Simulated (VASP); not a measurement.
Method: PBE GGA, VASP's PBE PAW potentials (set 64) (plane waves; VASP).

The input files of a VASP run:

KPOINTS:
```
Automatic mesh
0
Gamma
4 4 6
0 0 0
```

**INCAR**
```
SYSTEM = FeS2
PREC = Accurate
ENCUT = 400
EDIFF = 1E-6
NELM = 100
ALGO = Normal
LREAL = .FALSE.
LASPH = .TRUE.
ISMEAR = 0
SIGMA = 0.05
GGA = PE
LMAXMIX = 4
LWAVE = .TRUE.
LCHARG = .FALSE.
```

POSCAR:
```
FeS2
1
    4.4386917950     0.0000000000     0.0000000000
    0.0000000000     5.4105276364     0.0000000000
    0.0000000000     0.0000000000     3.3903892811
Fe S
2 4
Direct
  0.5000000000   0.5000000000   0.5000000000
  0.0000000000   1.0000000000   0.0000000000
  0.2948789797   0.8757889246   0.5000000000
  0.7051210203   0.1242110754   0.5000000000
  0.7948789797   0.6242110754   0.0000000000
  0.2051210203   0.3757889246   1.0000000000
```

POTCAR, in this order: Fe S (PBE.64 set). Program: vasp_std.

The resulting files:

**OSZICAR**
```
       N       E                     dE             d eps       ncg     rms          rms(c)
DAV:   1     0.307192760942E+03    0.30719E+03   -0.15437E+04  1736   0.141E+03
DAV:   2     0.271018000227E+01   -0.30448E+03   -0.29923E+03  1736   0.360E+02
DAV:   3    -0.376815980400E+02   -0.40392E+02   -0.39780E+02  2672   0.132E+02
DAV:   4    -0.394131400101E+02   -0.17315E+01   -0.17194E+01  2424   0.282E+01
DAV:   5    -0.394648951159E+02   -0.51755E-01   -0.51711E-01  2544   0.476E+00    0.277E+01
DAV:   6    -0.495961645686E+02   -0.10131E+02   -0.13797E+02  2656   0.144E+02    0.376E+01
DAV:   7    -0.356780270855E+02    0.13918E+02   -0.69809E+01  2728   0.145E+02    0.944E+00
DAV:   8    -0.363003991811E+02   -0.62237E+00   -0.79741E+00  1968   0.162E+01    0.559E+00
DAV:   9    -0.361138852584E+02    0.18651E+00   -0.70315E-01  2704   0.106E+01    0.176E+00
DAV:  10    -0.361062141454E+02    0.76711E-02   -0.15341E-01  2824   0.345E+00    0.586E-01
DAV:  11    -0.361046833962E+02    0.15307E-02   -0.11766E-02  2696   0.108E+00    0.259E-01
DAV:  12    -0.361044063944E+02    0.27700E-03   -0.12449E-03  2440   0.211E-01    0.121E-01
DAV:  13    -0.361043659145E+02    0.40480E-04   -0.21503E-04  2672   0.101E-01    0.419E-02
DAV:  14    -0.361043656703E+02    0.24422E-06   -0.20147E-05  2904   0.408E-02    0.200E-02
DAV:  15    -0.361043678294E+02   -0.21592E-05   -0.22637E-06  1472   0.177E-02    0.665E-03
DAV:  16    -0.361043678139E+02    0.15488E-07   -0.42772E-07  1256   0.832E-03
   1 F= -.36104368E+02 E0= -.36104368E+02  d E =-.155492E-15
```

File OUTCAR:
```
------------------------ aborting loop because EDIFF is reached ----------------------------------------
  FORCE on cell =-STRESS in cart. coord.  units (eV):
  Direction    XX          YY          ZZ          XY          YZ          ZX
  --------------------------------------------------------------------------------------
  Total       -0.0989373     -0.0490511     -0.0676843     -0.0000000      0.0000000      0.0000000
  in kB       -1.9468229     -0.9651961     -1.3318473     -0.0000000      0.0000000      0.0000000
  external PRESSURE =      -1.4146221 kB  Pullay stress =       0.0000000 kB
  volume of cell :       81.42
      direct lattice vectors                 reciprocal lattice vectors
     4.438691795  0.000000000  0.000000000     0.225291605  0.000000000  0.000000000
     0.000000000  5.410527636  0.000000000     0.000000000  0.184824858  0.000000000
     0.000000000  0.000000000  3.390389281     0.000000000  0.000000000  0.294951381
  FREE ENERGIE OF THE ION-ELECTRON SYSTEM (eV)
  ---------------------------------------------------
  free  energy   TOTEN  =       -36.1043678139 eV

  energy  without entropy=      -36.1043678139  energy(sigma->0) =      -36.10436781
```
(Selected blocks of OUTCAR.)

The structure comes from a computed database's FeS2 entry (Pnnm); how it stands against other phases isn't given here. It was relaxed first. The run is not spin-polarised, so no magnetic state was tried.
